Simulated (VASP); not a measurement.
Energy against volume of TlBr (CsCl type). Calculation: MS2 meta-GGA, VASP's PBE PAW potentials (set 64) (plane waves; VASP). Numerical set-up: 520 eV cut-off, 7×7×7 Γ-centred mesh, Gaussian smearing of 0.050 eV, potentials Tl_d Br.

```
V (Å³/atom)  E (eV/atom)
-----------  -----------
29.282           6.62793
30.216           6.62017
31.151           6.61766
32.086           6.61956
```

Q: Fit these four points and predict the energy of the run at 33.020 Å³/atom.

A: A cubic in V^(−2/3), the third-order Birch-Murnaghan form, passes through the four points with V0 = 31.19 Å³/atom and B0 = 25 GPa, and gives 6.6252 eV/atom there. The run gave 6.6251 eV/atom, -0.0 meV/atom from the fit; all five points give B0 = 25 GPa.

The compound is TlBr in the CsCl type structure. It was relaxed first.
